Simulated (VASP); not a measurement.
Data:

```
CoBr2
1.0
    3.74319     0.00000     0.00000
   -1.87159     3.24170     0.00000
    0.00000     0.00000     6.41283
Co Br
1 2
Direct
  0.00000   0.00000   0.00000
  0.33333   0.66667   0.22196
  0.66667   0.33333   0.77804
```

Computed with PBEsol GGA, VASP's PBE PAW potentials (set 64) (plane waves; VASP). Run with 300 eV cut-off, 7×7×4 Γ-centred mesh, Gaussian smearing of 0.050 eV, potentials Co Br.

At this cut-off the stress carries a Pulay error, which pulls relaxed volumes low. The run has a spin-polarised start. Other spin orders were not tried in this run.

Task: Estimate the cell moment, energy per atom (σ→0), pressure, largest force.

Result: 
The cell moment is 3.00 μB and the energy per atom (σ→0) comes out as -4.040 eV/atom. The pressure comes out as -2.88 GPa and the largest force is 0.328 eV/Å.

Task: Give the moment on each site (PAW-sphere projection).

Result: 
```csv
site,moment (μB)
Co1,2.44
Br2,0.19
Br3,0.19
```

The absolute energy has meaning only against runs of the same code, potentials and settings.

The structure comes from a computed database's CoBr2 entry (P-3m1); how it stands against other phases isn't given here. The cell was not relaxed at this level.
